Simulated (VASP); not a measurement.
VASP runs on Al₂Cu (space group I4/mcm) share one base input (PBEsol GGA, plane waves, VASP's PBE PAW potentials (set 64)) and change the settings named in each case.

**KPOINTS**
```
Automatic mesh
0
Gamma
11 11 11
0.5 0.5 0.5
```

INCAR:
```
SYSTEM=Al2Cu
PREC=Accurate; ENCUT=300; LREAL=.False.
LASPH=.True.
EDIFF=1E-6; NELM=100; ALGO=Normal
LMAXMIX=4
ISMEAR=1; SIGMA=0.272
GGA=PS
ISIF=2
LWAVE=.False.; LCHARG=.False.
```

POSCAR:
```
Al2Cu
1
   -2.9824060000     2.9824060000     2.3795750000
    2.9824060000    -2.9824060000     2.3795750000
    2.9824060000     2.9824060000    -2.3795750000
Al Cu
4 2
Direct
  0.8413900000   0.6586100000   0.5000000000
  0.1586100000   0.3413900000   0.5000000000
  0.6586100000   0.1586100000   0.8172200000
  0.3413900000   0.8413900000   0.1827800000
  0.2500000000   0.2500000000   0.0000000000
  0.7500000000   0.7500000000   0.0000000000
```

POTCAR, in this order: Al Cu (PBE.64 set). Program: vasp_std.

```
change                                                                    E (eV/atom)  P (GPa)  largest force (eV/Å)  −TS (eV)
------------------------------------------------------------------------  -----------  -------  --------------------  --------
base run                                                                      -4.3288     1.90                 0.003    0.0002
SIGMA = 0.03, KPOINTS 10×10×10 Γ-centred mesh shifted by (0.5, 0.5, 0.5)      -4.3265     2.01                 0.007   -0.0002
SIGMA = 0.15                                                                  -4.3288     1.88                 0.004    0.0004
NBANDS = 21                                                                   -4.3288     1.90                 0.003    0.0002
ENCUT = 150                                                                    3.8170  -588.17                 0.064    0.0024
ISPIN = 2, another spin-polarised start                                       -4.3288     1.95                 0.003    0.0002
KPOINTS 11×11×11 Γ-centred mesh                                               -4.3273     1.90                 0.002   -0.0015
```
 Energies of different potentials or functionals have different zeros.

The structure comes from a computed database's Al2Cu entry; how it stands against other phases isn't given here. The cell was not relaxed at this level.
